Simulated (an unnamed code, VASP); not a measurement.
# Ca3SnS: VASP beside the unnamed code, part 2 of 2

One calculation is typed for both programs; each brings its own data sets. How far apart do they land? The cell is generated by rule, not measured, and may not be a known phase. The cell is taken from a series of runs on this material, whose earlier steps may have relaxed, scaled, displaced or heated it; both programs get it as it stands.

VASP 6.6.1 and the unnamed code.

So far: Set-up; VASP: relaxation of cell and atoms, r2SCAN.

The structure was built from a prototype and need not be the compound's stable phase.

### Step 3. The unnamed code: relaxation of cell and atoms, r2SCAN

Level of this step: the unnamed code beside VASP: Kohn-Sham DFT, plane waves, r2SCAN (unnamed code).

The unnamed code runs on its PAW soft_1 files.

The same cell, functional and mesh now go to the unnamed code, which takes its cutoff from its data sets.

Input file input.yaml:

```yaml
crystal:
  lattice:
    - [5.2911695663, 0.0, 0.0]
    - [0.0, 5.2911695663, 0.0]
    - [0.0, 0.0, 5.2911695663]
  atoms:
    - { symbol: Sn, position: [0.0, 0.0, 0.0] }
    - { symbol: S, position: [0.5, 0.5, 0.5] }
    - { symbol: Ca, position: [0.5, 0.5, 0.0] }
    - { symbol: Ca, position: [0.5, 0.0, 0.5] }
    - { symbol: Ca, position: [0.0, 0.5, 0.5] }
kpoints:
  mp_grid: { grid: [12, 12, 12] }
hamiltonian:
  xc: r2scan
  pseudopotentials: { kind: paw, paw: { folder: soft_1 } }
scf:
  occupations: { method: fixed }
output:
  forces: true
  stress: true
  eigenvalues: true
relax:
  adjacent_minimum: "off"
  f_tol: 0.001
  max_steps: 60
  cell: { stress_tol: 0.01 }
```

The run is started by

```sh
$ dft run input.yaml --threads 4 --pin off --max-ram 16384MiB --backend cpu --events-out ev --progress --plain --runs-dir out
```

Numbers of over 12 decimals in the logs are rounded to 6 here.

The program printed:

```text
Engine: dft, aarch64-unknown-linux-gnu
Pseudopotentials: kind: paw
Pseudopotential: Sn, paw, valence charge 14, recommended cutoff 500 eV (meta_gga), soft_1/Sn.paw
Pseudopotential: S, paw, valence charge 6, recommended cutoff 500 eV (meta_gga), soft_1/S.paw
Pseudopotential: Ca, paw, valence charge 10, recommended cutoff 500 eV (meta_gga), soft_1/Ca.paw
Functional definition: r2SCAN
  parameter k0 = 0.174
  parameter k1 = 0.065
  parameter a1 = 4.9479
  exchange = r2scan_x(k0 = k0, k1 = k1, a1 = a1)
  correlation = r2scan_c
Crystal: 5 atoms, lattice volume = 148.134 Å³
Basis set: ecut = 500 eV, 3791 PW (Γ), exchange–correlation on 160×160×160 points (64 copies of the dense FFT grid, shifted against one another)
Bands: 30, of which v1, the nominal top of the filled ones, is band 25 counted from 1 (24 counted from 0)
Symmetry: 48 space group operations
Space group: Pm-3m (ITA 221), of the structure as read, at distance tolerance 5.3e-5 Å
k-points: 84 of 1728
Non-local potential: Sn, projectors of the file, l = 0: 2, l = 1: 2, l = 2: 2, l = 3: 1
Non-local potential: S, projectors of the file, l = 0: 2, l = 1: 2, l = 2: 1
Non-local potential: Ca, projectors of the file, l = 0: 3, l = 1: 2, l = 2: 2
PAW form: soft (Blöchl's): semilocal exchange-correlation on the pseudo side does not see the compensation charge
PAW frozen core: Sn, regenerated for the run's functional (the file was generated under x = pbe(κ = 0.804, μ = 0.219515), c = pbe(β = 0.066725))
PAW frozen core: S, regenerated for the run's functional (the file was generated under x = pbe(κ = 0.804, μ = 0.219515), c = pbe(β = 0.066725))
PAW frozen core: Ca, regenerated for the run's functional (the file was generated under x = pbe(κ = 0.804, μ = 0.219515), c = pbe(β = 0.066725))
PAW one-centre angular grid: Sn, 590 points (default); XC on 160 Gauss nodes
PAW one-centre angular grid: S, 302 points (default); XC on 160 Gauss nodes
PAW one-centre angular grid: Ca, 302 points (default); XC on 160 Gauss nodes
Initial density: superposition of atomic densities (chi_scale 0.1, normalization cell, long waves kept (reshape's long-wave potential 0.00 eV rms))
Initial wavefunctions: pseudopotential atomic-orbital guess
Functional: x = r2scan, c = r2scan; τ floored in thin density (d = 2e-4 eV/Å³)
SCF iter   1: F=—  HF=-12416.145118 eV  |F-HF|=—  |Δ(HF+E_count)|=         —  Δρ=3.21e-2  dr2=2.45e0  dr2_τ=5.86e-2  ethr=3.10e-3  ⟨swp⟩=5.8  Hψ=9659  notcnv=0  defer=192
preconditioner: auto → Resta (q_TF=auto, 2.277 Å⁻¹)  ε∞=6.4  [insulator: Δε(μ)=0.000 eV  Ē_g=4.894 eV  n_scr=26 (ndim 8)  ℏωp=11.4 eV  f_vac=0.000  ε∞_Penn≈6.4]
SCF iter   2: F=—  HF=-12415.842239 eV  |F-HF|=—  |Δ(HF+E_count)|=   3.03e-1  Δρ=1.49e-2  dr2=3.56e-1  dr2_τ=2.08e-2  ethr=3.10e-3  ⟨swp⟩=3.9  Hψ=6268  notcnv=0  defer=204
SCF iter   3: F=—  HF=-12415.909355 eV  |F-HF|=—  |Δ(HF+E_count)|=   6.71e-2  Δρ=6.24e-3  dr2=5.81e-2  dr2_τ=2.00e-3  ethr=7.11e-4  ⟨swp⟩=4.0  Hψ=5337  notcnv=0  defer=241
SCF iter   4: F=—  HF=-12415.957850 eV  |F-HF|=—  |Δ(HF+E_count)|=   4.85e-2  Δρ=1.35e-3  dr2=6.28e-3  dr2_τ=9.87e-5  ethr=1.16e-4  ⟨swp⟩=2.1  Hψ=3220  notcnv=0  defer=235
SCF iter   5: F=—  HF=-12415.960295 eV  |F-HF|=—  |Δ(HF+E_count)|=   2.45e-3  Δρ=2.84e-4  dr2=2.10e-4  dr2_τ=5.24e-6  ethr=1.26e-5  ⟨swp⟩=3.1  Hψ=3410  notcnv=0  defer=247
SCF iter   6: F=—  HF=-12415.960519 eV  |F-HF|=—  |Δ(HF+E_count)|=   2.23e-4  Δρ=7.82e-5  dr2=1.14e-5  dr2_τ=3.38e-7  ethr=4.20e-7  ⟨swp⟩=2.8  Hψ=3803  notcnv=0  defer=247
SCF iter   7: F=—  HF=-12415.960536 eV  |F-HF|=—  |Δ(HF+E_count)|=   1.74e-5  Δρ=1.82e-5  dr2=6.22e-7  dr2_τ=2.07e-8  ethr=2.28e-8  ⟨swp⟩=3.0  Hψ=4571  notcnv=0  defer=197
SCF iter   8: F=-12415.960537 eV  HF=-12415.960537 eV  |F-HF|=6.37e-8  |Δ(HF+E_count)|=   1.20e-6  Δρ=5.50e-6  dr2=8.28e-8  dr2_τ=3.47e-9  ethr=2.00e-10  ⟨swp⟩=16.4  Hψ=17781  notcnv=0
SCF 1 converged in 8 iterations: F = -12415.960537 eV  dr2 = 8.28e-8
  greatest PAW one-centre occupation: 0.995 electrons in one spin orbital (limit 2), on the Ca atom at site 4 (counted from 0), in its partial waves of l = 0
relax step   1: F+E_penalty+E_count = -12415.96053749 eV  Δ(F+E_penalty+E_count) = +0.000e0 eV  max|allowed force component| = 2.419e-29 eV/Å  Δτ_max = 0.0000 Å  P = +0.001 GPa  Ω = 148.134 Å³  (8 SCF iters, dr2 threshold 1.00e-7 eV, accepted)
Initial density: handed on by an earlier stage of this run
Initial wavefunctions: pseudopotential atomic-orbital guess (no wavefunctions were taken with the density)
iter 1 solved again at ethr=1.74e-7 eV; its pass at ethr=3.10e-3 eV (dr2=8.68e-5 eV) is discarded
SCF iter   1: F=—  HF=-12415.960539 eV  |F-HF|=—  |Δ(HF+E_count)|=         —  Δρ=5.51e-6  dr2=8.09e-8  dr2_τ=4.02e-9  ethr=1.74e-7  ⟨swp⟩=4.0  Hψ=17623  notcnv=0  defer=249
preconditioner: auto → Resta (q_TF=auto, 2.277 Å⁻¹)  ε∞=5.4  [insulator: Δε(μ)=0.268 eV  Ē_g=5.438 eV  n_scr=26 (ndim 8)  ℏωp=11.4 eV  f_vac=0.000  ε∞_Penn≈5.4]
SCF iter   2: F=—  HF=-12415.960537 eV  |F-HF|=—  |Δ(HF+E_count)|=   1.51e-6  Δρ=4.04e-6  dr2=4.66e-8  dr2_τ=1.27e-10  ethr=1.62e-10  ⟨swp⟩=3.0  Hψ=5114  notcnv=0  defer=239
SCF iter   3: F=—  HF=-12415.960538 eV  |F-HF|=—  |Δ(HF+E_count)|=   4.99e-8  Δρ=9.80e-7  dr2=1.75e-9  dr2_τ=3.58e-10  ethr=9.32e-11  ⟨swp⟩=2.0  Hψ=3025  notcnv=0  defer=239
SCF iter   4: F=—  HF=-12415.960538 eV  |F-HF|=—  |Δ(HF+E_count)|=   2.20e-9  Δρ=3.86e-7  dr2=1.44e-10  dr2_τ=1.19e-11  ethr=3.50e-12  ⟨swp⟩=2.1  Hψ=3105  notcnv=0  defer=239
SCF iter   5: F=—  HF=-12415.960538 eV  |F-HF|=—  |Δ(HF+E_count)|=  3.15e-10  Δρ=6.24e-8  dr2=7.53e-12  dr2_τ=7.30e-13  ethr=1.00e-12  ⟨swp⟩=2.0  Hψ=3025  notcnv=0  defer=239
SCF iter   6: F=-12415.960538 eV  HF=-12415.960538 eV  |F-HF|=7.28e-12  |Δ(HF+E_count)|=  1.09e-11  Δρ=1.99e-8  dr2=5.93e-13  dr2_τ=3.86e-14  ethr=1.00e-12  ⟨swp⟩=17.7  Hψ=18345  notcnv=0
SCF 2 converged in 6 iterations: F = -12415.960538 eV  dr2 = 5.93e-13
  greatest PAW one-centre occupation: 0.995 electrons in one spin orbital (limit 2), on the Ca atom at site 3 (counted from 0), in its partial waves of l = 0
relax step   2: F+E_penalty+E_count = -12415.96053752 eV  Δ(F+E_penalty+E_count) = -2.858e-8 eV  max|allowed force component| = 2.737e-29 eV/Å  Δτ_max = 0.0000 Å  P = +0.001 GPa  Ω = 148.134 Å³  stress off target by 1.29e-3 GPa  SCF on the basis re-selected at this cell (its energy is not comparable with the rows above)  (6 SCF iters)
basis re-selected at this cell: Δ(F+E_penalty+E_count) = -2.858e-8 eV, ΔP = -0.000 GPa vs the last step (what re-selecting the basis moved, of the pressure what is left beyond the Pulay correction that the steps carried, after the strain that the cell walked since its last selection, with what the two solves' SCF thresholds leave and, on support functions, any second-order correction that the steps lacked; it is no m [...]
SCF converged after 6 iterations
Free energy (F): -12415.960538 eV
Harris-Foulkes:  -12415.960538 eV  (|F-HF|=7.28e-12)
Internal energy: -12415.960538 eV  (E = F + TS)
E sigma→0 (E₀):  -12415.960538 eV
Fermi energy:    7.588236 eV
--- Per-component energies (eV) ---
  E_band       = -609.084909
  E_kinetic    = 1036.670909
  E_local      = -3667.745818  (includes V_loc(G=0)·N_el)
  E_nonlocal   = 447.068592
  E_hartree    = 1400.537880
  E_xc         = -579.779107
  E_vxc        = -712.072835  (∫ρ·V_xc dr)
  E_paw        = -7627.006885  (= ΣΔE_a)
  E_vpaw       = -555.933678  (= ΣTr[D̂ρ^β])
  E_aug_tail   = 0.000084  (compensation charges beyond the density's cutoff)
  E_vtau       = 41.852058  (kinetic-family band-sum trace: ∫τ·v_τ [+ j·A + Jᵃ·Aᵃ] dr)
  E_ewald      = -3425.669751
  E_core_change = -0.036442  (= ΣΔE_core)
  E_smearing   = -0.000000  (= −TS)
  E_closure    = -0.000000  (closes the sum)
  Σ components = -12415.960538   (vs F -12415.960538, Δ=0.00e0)
--- Forces (eV/Å), atoms counted from 1 ---
  atom   1  Sn    -0.00000000     0.00000000    -0.00000000
  atom   2  S      0.00000000    -0.00000000     0.00000000
  atom   3  Ca     0.00000000     0.00000000    -0.00000000
  atom   4  Ca    -0.00000000    -0.00000000     0.00000000
  atom   5  Ca     0.00000000    -0.00000000    -0.00000000
  max |Σ_I F_I| component: 6.30e-29 eV/Å
--- Stress (GPa, compression-positive) ---
        0.001288       0.000000       0.000000
       -0.000000       0.001288       0.000000
        0.000000       0.000000       0.001288
  P = ⅓ Tr σ = 0.0013 GPa (0.013 kbar)
--- Band table (eV; the first three rows and the last of 84) ---
  k-point 0: bands = [... 21 lower, 2.9267, 7.5882, 7.5882, 7.5882, 7.8566, 7.8566, 7.9540, 7.9540, ... 1 higher]
  k-point 1: bands = [... 21 lower, 2.9203, 7.0686, 7.4034, 7.4034, 7.8987, 7.9699, 8.1553, 8.1925, ... 1 higher]
  k-point 2: bands = [... 21 lower, 2.9030, 6.3994, 7.1596, 7.1596, 8.0150, 8.0217, 8.4174, 8.5927, ... 1 higher]
  k-point 83: bands = [... 21 lower, 1.6544, 5.8798, 5.8798, 5.8798, 8.8890, 8.8890, 8.8890, 10.1392, ... 1 higher]
--- Relaxed structure (1 steps of the walk, 1 accepted, 1 SCFs on fresh bases) ---
  F+E_penalty+E_count = -12415.96053752 eV   max|allowed force component| = 2.737e-29 eV/Å   (the final SCF, on the basis selected at the relaxed cell)
  cell:  # Å, volume = 148.1341 Å³
    - [5.2911695663, 0.0, 0.0]
    - [0.0, 5.2911695663, 0.0]
    - [0.0, 0.0, 5.2911695663]
  atoms:
    - { symbol: Sn, position: [0.0, 0.0, 0.0] }
    - { symbol: S, position: [0.5, 0.5, 0.5] }
    - { symbol: Ca, position: [0.5, 0.5, 0.0] }
    - { symbol: Ca, position: [0.5, 0.0, 0.5] }
    - { symbol: Ca, position: [0.0, 0.5, 0.5] }
```

Elapsed: 26 s, on 4 threads of Arm Neoverse V2, shared host; peak memory 0.91 GiB.

### Step 4. Comparison

Known differences besides the potentials themselves: VASP keeps PBE cores, the unnamed code makes them for the functional; fixed occupations in the unnamed code, narrow Gaussian smearing in VASP; the cutoff is 500 eV in the unnamed code and 550 eV in VASP; the unnamed code adds a Pulay correction to the stress that steers its cell, VASP none; in our runs with r2SCAN, forces from VASP's data set Ca_sv part from the unnamed code's all-electron ones, so neither program is the reference here. Total energies have different zeros and are not compared.

The two programs side by side:

```
                                         quantity  unnamed   VASP  difference
                                      volume (Å³)  148.13  148.88     -0.50 %
edge a after relaxation, in the typed setting (Å)   5.291   5.300     -0.17 %
```

### Step 5. Summary of results

* difference in volume (relaxation of cell and atoms, r2SCAN): -0.50 %

What this shows: The difference in volume is -0.50 % (relaxation of cell and atoms, r2SCAN), within the 1.2 % picked in this series as the mark of a large difference, as far as the stopping tolerances let one tell. How closely two codes agree says nothing of how well the functional describes the real material.

[Lines on the potential files, build, host, timing and source positions are cut from VASP's logs without a mark.]

[Logs are printed without paths, hosts, clocks, repeated set-up lines and the standing remarks that a program may print on its own settings, such as how far it seeks lower states.]

[Hosts, paths, dates, database ids (printed as entryN), source tags and the programs' standing remarks are cut or masked in the printed files.]

[VASP runs that did not converge can be left out without a line of their own.]
